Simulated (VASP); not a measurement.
OSZICAR of a VASP run on SrTe (rock salt):

**OSZICAR**
```
       N       E                     dE             d eps       ncg     rms          rms(c)
DAV:   1     0.641939546313E+02    0.64194E+02   -0.61371E+03   696   0.945E+02
DAV:   2    -0.491879731155E+01   -0.69113E+02   -0.64774E+02   844   0.186E+02
DAV:   3    -0.878288878949E+01   -0.38641E+01   -0.38413E+01  1012   0.416E+01
DAV:   4    -0.894101182463E+01   -0.15812E+00   -0.15799E+00  1036   0.790E+00
DAV:   5    -0.894278342400E+01   -0.17716E-02   -0.17715E-02   924   0.889E-01    0.166E+01
DAV:   6    -0.884168008296E+01    0.10110E+00   -0.17278E-01   860   0.243E+00    0.994E+00
DAV:   7    -0.883448201840E+01    0.71981E-02   -0.18789E-01   972   0.288E+00    0.823E-01
DAV:   8    -0.883255617641E+01    0.19258E-02   -0.23480E-02   828   0.769E-01    0.253E-01
DAV:   9    -0.883271667276E+01   -0.16050E-03   -0.80693E-04   904   0.221E-01    0.744E-02
DAV:  10    -0.883278658667E+01   -0.69914E-04   -0.71883E-05   960   0.611E-02    0.177E-02
DAV:  11    -0.883279554332E+01   -0.89566E-05   -0.89639E-06   916   0.227E-02    0.190E-02
DAV:  12    -0.883279549212E+01    0.51195E-07   -0.41150E-07  1012   0.378E-03
   1 F= -.88327955E+01 E0= -.88327955E+01  d E =0.000000E+00
```

Task: Which electronic solver shows in the log?

Result: It is blocked Davidson (ALGO = Normal, or the opening steps of other solvers). The INCAR had ALGO = Normal.

Task: Can the final energy be trusted as converged?

Result: Self-consistency was reached. It stopped with EDIFF = 1E-7, NELM = 100 (PBEsol GGA, plane waves, VASP's PBE PAW potentials (set 64)).

The compound is SrTe in the rock salt structure. It was relaxed first.
